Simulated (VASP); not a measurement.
# Pb in VASP: single point with PBE

Aim: the single point of Pb with PBE.

Everything below comes from runs of VASP 6.6.1. Logs are shortened: lines on timing, memory, paths and dates and some standing lists are left out, and cuts for length are marked.

### 1 The cell of the first run

The cell holds a slab with vacuum, 7 atoms: a = 3.500 Å, b = 3.500 Å, c = 32.850 Å, α = 90.00°, β = 90.00°, γ = 90.00°.

### 2 Single point, PBE

Contents of INCAR:

```
PREC = Accurate
ENCUT = 520
EDIFF = 1E-6
ISMEAR = -1
SIGMA = 0.1
LREAL = False
LASPH = True
NELM = 60
ALGO = Normal
ISIF = 2
LWAVE = False
LCHARG = True
LDIPOL = True
IDIPOL = 3
DIPOL = 0.5 0.5 0.500
GGA = PE
LELF = True
LVHAR = True
LVACPOTAV = True
EFIELD = -0.2
NBANDS = 58
```

Contents of KPOINTS:

```
regular mesh
0
Gamma
  14 14 1
```

Contents of POSCAR:

```
Pb
1.0
    3.5001785669      0.0000000000      0.0000000000
    0.0000000000      3.5001785669      0.0000000000
    0.0000000000      0.0000000000     32.8500000000
Pb
7
Direct
    0.0000000000      0.0000000000      0.2739726027
    0.5000000000      0.5000000000      0.3493150685
    0.0000000000      0.0000000000      0.4246575342
    0.5000000000      0.5000000000      0.5000000000
    0.0000000000      0.0000000000      0.5753424658
    0.5000000000      0.5000000000      0.6506849315
    0.0000000000      0.0000000000      0.7260273973
```

Potentials or basis: VASP PAW PBE potentials, release 64 (Pb_d).

Started as:

```bash
cat potpaw_PBE.64/Pb_d/POTCAR > POTCAR
mpirun -np 1 vasp_std > vasp.out
```

OUTCAR:

```text
PREC = Accurate
   ENCUT = 520
   EDIFF = 1E-6
   ISMEAR = -1
   LREAL = False
   LASPH = True
   NELM = 60
   ISIF = 2
   GGA = PE

 ion  position               nearest neighbor table
   1  0.000  0.000  0.274-   2 3.50   2 3.50   2 3.50   2 3.50
   2  0.500  0.500  0.349-   3 3.50   3 3.50   3 3.50   3 3.50   1 3.50   1 3.50   1 3.50   1 3.50

   3  0.000  0.000  0.425-   2 3.50   2 3.50   2 3.50   2 3.50   4 3.50   4 3.50   4 3.50   4 3.50

   4  0.500  0.500  0.500-   3 3.50   5 3.50   3 3.50   5 3.50   3 3.50   5 3.50   3 3.50   5 3.50

   5  0.000  0.000  0.575-   6 3.50   6 3.50   6 3.50   6 3.50   4 3.50   4 3.50   4 3.50   4 3.50

   6  0.500  0.500  0.651-   5 3.50   5 3.50   5 3.50   5 3.50   7 3.50   7 3.50   7 3.50   7 3.50

   7  0.000  0.000  0.726-   6 3.50   6 3.50   6 3.50   6 3.50

  LATTYP: Found a simple tetragonal cell.
 ALAT       =     3.5001785669
 C/A-ratio  =     9.3852354593

  Lattice vectors:

 A1 = (   3.5001785669,   0.0000000000,   0.0000000000)
 A2 = (   0.0000000000,   3.5001785669,   0.0000000000)
 A3 = (   0.0000000000,   0.0000000000,  32.8500000000)

Analysis of symmetry for initial positions (statically):
=====================================================================
 Subroutine PRICEL returns:
 Original cell was already a primitive cell.

 Routine SETGRP: Setting up the symmetry group for a
 simple tetragonal supercell.

 Subroutine GETGRP returns: Found 16 space group operations
 (whereof 16 operations were pure point group operations)
 out of a pool of 16 trial point group operations.

The static configuration has the point symmetry D_4h.

Analysis of symmetry for dynamics (positions and initial velocities):
=====================================================================
 An external electric field (EFIELD) may reduce the allowed symmetry operations
 Subroutine PRICEL returns:
 Original cell was already a primitive cell.

 Routine SETGRP: Setting up the symmetry group for a
 simple tetragonal supercell.

 Subroutine GETGRP returns: Found  8 space group operations
 (whereof  8 operations were pure point group operations)
 out of a pool of 16 trial point group operations.

The dynamic configuration has the point symmetry C_4v.

 Subroutine INISYM returns: Found  8 space group operations
 (whereof  8 operations are pure point group operations),
 and found     1 'primitive' translations

----------------------------------------------------------------------------------------

                                     Primitive cell

  volume of cell :     402.4536

  direct lattice vectors                    reciprocal lattice vectors
     3.500178567  0.000000000  0.000000000     0.285699710  0.000000000  0.000000000
     0.000000000  3.500178567  0.000000000     0.000000000  0.285699710  0.000000000
     0.000000000  0.000000000 32.850000000     0.000000000  0.000000000  0.030441400

  length of vectors
     3.500178567  3.500178567 32.850000000     0.285699710  0.285699710  0.030441400

  position of ions in fractional coordinates (direct lattice)
     0.000000000  0.000000000  0.273972603
     0.500000000  0.500000000  0.349315068
     0.000000000  0.000000000  0.424657534
     0.500000000  0.500000000  0.500000000
     0.000000000  0.000000000  0.575342466
     0.500000000  0.500000000  0.650684932
     0.000000000  0.000000000  0.726027397

  ion indices of the primitive-cell ions
   primitive index   ion index
                 1           1
                 2           2
                 3           3
                 4           4
                 5           5
                 6           6
                 7           7

----------------------------------------------------------------------------------------

 KPOINTS: regular mesh

Automatic generation of k-mesh.
 Grid dimensions read from file:
 generate k-points for:   14   14    1

 Generating k-lattice:

  Cartesian coordinates                     Fractional coordinates (reciprocal lattice)
     0.020407122  0.000000000  0.000000000     0.071428571  0.000000000  0.000000000
     0.000000000  0.020407122  0.000000000     0.000000000  0.071428571  0.000000000
     0.000000000  0.000000000  0.030441400     0.000000000  0.000000000  1.000000000

  Length of vectors
     0.020407122  0.020407122  0.030441400

  Shift w.r.t. Gamma in fractional coordinates (k-lattice)
     0.000000000  0.000000000  0.000000000

 Subroutine IBZKPT returns following result:
 ===========================================

 Found     36 irreducible k-points:

 Following reciprocal coordinates:
            Coordinates               Weight
  0.000000  0.000000  0.000000      1.000000
  0.071429  0.000000  0.000000      4.000000
  0.142857  0.000000  0.000000      4.000000
  0.214286  0.000000  0.000000      4.000000
  0.285714  0.000000  0.000000      4.000000
  0.357143  0.000000  0.000000      4.000000
[... 16 lines left out ...]
  0.285714  0.214286  0.000000      8.000000
  0.357143  0.214286  0.000000      8.000000
 [... further k-points ...]
   k-points           NKPTS =     36   k-points in BZ     NKDIM =     36   number of bands    NBANDS=     58
   number of dos      NEDOS =    301   number of ions     NIONS =      7
   total plane-waves  NPLWV = 196000
   dimension x,y,z NGX =    28 NGY =   28 NGZ =  250
   dimension x,y,z NGXF=    56 NGYF=   56 NGZF=  500
   ions per type =               7
   NGX,Y,Z   is equivalent  to a cutoff of  13.30, 13.30, 12.65 a.u.
   NGXF,Y,Z  is equivalent  to a cutoff of  26.60, 26.60, 25.30 a.u.
 SYSTEM =  unknown system
   PREC   = accura    normal or accurate (medium, high low for compatibility)
   ISTART =      0    job   : 0-new  1-cont  2-samecut
   ICHARG =      2    charge: 1-file 2-atom 10-const
   ISPIN  =      1    spin polarized calculation?
   LNONCOLLINEAR =      F non collinear calculations
   LSORBIT =      F    spin-orbit coupling
   LASPH  =      T    aspherical Exc in radial PAW
   ENCUT  =  520.0 eV  38.22 Ry    6.18 a.u.   6.51  6.51 61.08*2*pi/ulx,y,z
   NELM   =     60;   NELMIN=  2; NELMDL= -5     # of ELM steps
   EDIFF  = 0.1E-05   stopping-criterion for ELM
   LREAL  =      F    real-space projection
   EDIFFG = 0.1E-04   stopping-criterion for IOM
   NSW    =      0    number of steps for IOM
   IBRION =     -1    ionic relax: 0-MD 1-quasi-New 2-CG
   NFREE  =      0    steps in history (QN), initial steepest desc. (CG)
   ISIF   =      2    stress and relaxation
   ISYM   =      2    0-nonsym 1-usesym 2-fastsym
   POTIM  = 0.5000    time-step for ionic-motion
   TEBEG  =    0.0;   TEEND  =   0.0 temperature during run
   PSTRESS=    0.0 pullay stress
   NELECT =      98.0000    total number of electrons
   NUPDOWN=      -1.0000    fix difference up-down
   EMIN   =  10.00;   EMAX   =-10.00  energy-range for DOS
   EFERMI =   0.00;   METHOD = LEGACY
   ISMEAR =    -1;   SIGMA  =   0.10  broadening in eV -4-tet -1-fermi 0-gaus
   EFERMI_NEDOS =   21; number of points for ismear=-14 and -15
   IALGO  =     38    algorithm
   IMIX   =      4    mixing-type and parameters
     AMIX     =   0.40;   BMIX     =  1.00
     AMIX_MAG =   1.60;   BMIX_MAG =  1.00
  volume/ion in A,a.u.               =      57.49       387.98
  Fermi-wavevector in a.u.,A,eV,Ry     =   1.022300  1.931866 14.219406  1.045097
  Thomas-Fermi vector in A             =   2.155972
   LORBIT       =      0    0 simple, 1 ext, 2 COOP (PROOUT), +10 PAW based schemes
   GGA     = PE    functional components
   LHFCALC =     F    Hartree Fock is set to
   AEXX    =    0.0000 exact exchange contribution
   IVDW    =     0    specifies the selected vdW correction
   LEPSILON=     F    determine dielectric tensor
   LRPA    =     F    only Hartree local field effects (RPA)
 non-spin polarized calculation
  energy-cutoff  :      520.00
  volume of cell :      402.45
 maximum number of plane-waves:     10963
 NGX is ok and might be reduce to    28
   NGX = 13   NGY = 13   NGZ =123

 number of electron      98.0000011 magnetization

 dipolmoment           0.000000      0.000000     -0.248750 electrons x Angstroem

 Free energy of the ion-electron system (eV)
  ---------------------------------------------------
  ext. energy  EPLUGINS =         0.00000000
  ---------------------------------------------------
  free energy    TOTEN  =       -24.46903368 eV

  energy without entropy =      -24.32941317  energy(sigma->0) =      -24.39922342

 E-fermi :   2.0941     XC(G=0):  -5.8928

 val. band max:        2.0643412692   @ k =   0.1429   0.1429   0.0000
 cond. band min:       2.0987898278   @ k =   0.4286   0.0714   0.0000
 fundamental gap:      0.0344485585
 Fermi energy:         2.0941393789

 k-point     1 :       0.0000    0.0000    0.0000
  band No.  band energies     occupation
      1     -15.1740      2.00000
      2     -15.1510      2.00000
      3     -15.1076      2.00000
      4     -15.0980      2.00000
      5     -15.0808      2.00000
      6     -15.0504      2.00000
[... 50 lines left out ...]
     57       6.1825      0.00000
     58       6.2182      0.00000

 k-point     2 :       0.0714    0.0000    0.0000
  band No.  band energies     occupation
      1     -15.1641      2.00000
      2     -15.1418      2.00000
      3     -15.0991      2.00000
      4     -15.0901      2.00000
      5     -15.0742      2.00000
      6     -15.0448      2.00000
[... 50 lines left out ...]
     57       6.2433      0.00000
     58       6.4205      0.00000

 k-point     3 :       0.1429    0.0000    0.0000
  band No.  band energies     occupation
      1     -15.1395      2.00000
      2     -15.1192      2.00000
      3     -15.0784      2.00000
      4     -15.0710      2.00000
      5     -15.0523      2.00000
      6     -15.0264      2.00000
[... 1216 lines left out ...]
      3     -15.0223      2.00000
      4     -15.0194      2.00000
      5     -15.0059      2.00000
      6     -14.9928      2.00000
[... 50 lines left out ...]
     57       4.7356      0.00000
     58       5.0733      0.00000

 k-point    24 :       0.3571    0.2143    0.0000
  band No.  band energies     occupation
      1     -15.0866      2.00000
      2     -15.0530      2.00000
      3     -15.0362      2.00000
      4     -15.0360      2.00000
      5     -15.0101      2.00000
      6     -15.0076      2.00000
[... 50 lines left out ...]
     57       4.9744      0.00000
     58       5.0806      0.00000

 [... further k-points ...]

------------------------ aborting loop because EDIFF is reached ----------------------------------------

  FORCE on cell =-STRESS in cart. coord.  units (eV):
  Direction    XX          YY          ZZ          XY          YZ          ZX
  --------------------------------------------------------------------------------------
  -------------------------------------------------------------------------------------
  Total        1.1684939      1.1684939      1.6022584      0.0000000      0.0000000      0.0000000
  in kB        4.6518024      4.6518024      6.3786295      0.0000000      0.0000000      0.0000000
  external PRESSURE =       5.2274114 kB  Pullay stress =       0.0000000 kB

 VOLUME and BASIS-vectors are now :
 -----------------------------------------------------------------------------
  energy-cutoff  :      520.00
  volume of cell :      402.45
      direct lattice vectors                 reciprocal lattice vectors
     3.500178567  0.000000000  0.000000000     0.285699710  0.000000000  0.000000000
     0.000000000  3.500178567  0.000000000     0.000000000  0.285699710  0.000000000
     0.000000000  0.000000000 32.850000000     0.000000000  0.000000000  0.030441400

 POSITION                                       TOTAL-FORCE (eV/Angst)
 -----------------------------------------------------------------------------------
      0.00000      0.00000      9.00000        -0.000000      0.000000      0.080161
      1.75009      1.75009     11.47500         0.000000     -0.000000     -0.340698
      0.00000      0.00000     13.95000        -0.000000      0.000000      0.090812
      1.75009      1.75009     16.42500         0.000000     -0.000000     -0.002929
      0.00000      0.00000     18.90000        -0.000000      0.000000     -0.085436
      1.75009      1.75009     21.37500         0.000000     -0.000000      0.333818
      0.00000      0.00000     23.85000         0.000000      0.000000     -0.075729
 -----------------------------------------------------------------------------------
    total drift:                                0.000000      0.000000      0.002691

  FREE ENERGIE OF THE ION-ELECTRON SYSTEM (eV)
  ---------------------------------------------------
  free  energy   TOTEN  =       -24.4690336758 eV

  energy  without entropy=      -24.3294131728  energy(sigma->0) =      -24.39922342
```

It took 30 min on 1 thread of Intel Xeon Platinum 8559C (Emerald Rapids), shared host; peak memory 0.81 GiB.

What came out:

```yaml
Free_energy: -24.4690 eV
Largest_force: 0.341 eV/Å
Band_gap_on_the_k_mesh: zero (bands 49 and 50 overlap by 3.76 eV)
```

Forces in eV/Å, atoms in the order of the input:
```
Pb   0.000  0.000  0.080
Pb   0.000  0.000 -0.341
Pb   0.000  0.000  0.091
Pb   0.000  0.000 -0.003
Pb   0.000  0.000 -0.085
Pb   0.000  0.000  0.334
Pb   0.000  0.000 -0.076
```

Caveat: spin-orbit coupling is left out, which moves the levels of the heavy elements.

The gap in the log of VASP goes by the Fermi energy; the results here count the filled bands.